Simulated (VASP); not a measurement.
Relaxed, unreconstructed slabs of HfO2 (fluorite). Computed with PBEsol GGA, VASP's PBE PAW potentials (set 64) (plane waves; VASP).

Slab and bulk use different k-meshes, so the surface energy is good to a few per cent at best.

**Question.** Order the faces (111) [12 atoms], (110) [18 atoms] by surface energy, lowest first.

**Answer.** (111) [12 atoms] (1.05 J/m²), (110) [18 atoms] (1.51 J/m²)

Runs of the series that failed, ran out of time, didn't relax or are held back are left out, and each face is given by its thickest slab.

The cell is a thin slab with vacuum, built from HfO2 (fluorite, the high-temperature cubic form, which is unstable at 0 K; the monoclinic form is the stable one).
